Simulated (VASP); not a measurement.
A 71-atom supercell of AlN (wurtzite) holds N vacancy in charge state +1. It is relaxed twice with PBE, with the total moment held at 0 and at 2 μB, and the energies are then computed at these fixed geometries. Level of theory for the energies: HSE06 screened hybrid, VASP's PBE PAW potentials (set 64) (plane waves; VASP 6.6.1). Run with PREC = Normal, LREAL = Auto, ISYM = 0, NELECT = 282.0, EDIFF = 1E-5, 400 eV cut-off, 1×1×1 Γ-centred mesh, Gaussian smearing of 0.050 eV, potentials Al N.

The cell is charged, with a uniform compensating background. The supercell is sampled at Γ alone, which is coarse: total energies, pressure and levels can be off, energies of defects by several tenths of an eV.

Task: Which spin state lies lower, and by how much?

Result: The state with 0 μB lies lower, by 3.26 eV.

The cell is a supercell with a defect, built from AlN (wurtzite). The cell's shape and the atoms' positions come from PBE relaxations.
